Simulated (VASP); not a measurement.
# Ti$_{3}$Al (space group Fm-3m): computed properties

Computed with LDA (Ceperley-Alder, Perdew-Zunger), VASP's LDA PAW potentials (set 64) (plane waves; VASP 6.6.1).

- space group = Fm-3m (225)
- cell = a = b = c = 6.2894 Å, α = β = γ = 90.00°
- volume per atom = 15.55 Å³/atom
- band gap (over mesh and band path) = none (metal, semimetal or under 0.01 eV)
- moment per primitive cell (one Ti$_{3}$Al unit) = 0.99 μB
- density = 4.55 g/cm³

```
CELL_PARAMETERS angstrom
      0.00000     3.14468     3.14468
      3.14468     0.00000     3.14468
      3.14468     3.14468     0.00000
ATOMIC_POSITIONS crystal
  Ti 0.75000 0.75000 0.75000
  Ti 0.25000 0.25000 0.25000
  Ti 0.00000 0.00000 0.00000
  Al 0.50000 0.50000 0.50000
```

The run has a spin-polarised start.

The structure comes from a computed database's Ti3Al entry (Fm-3m); the known Ti3Al phase is hexagonal (P6$_3$/mmc), not this cubic one. It was relaxed first, which changed the volume by -8 %. Symmetry was kept, so distortions that lower it aren't found.
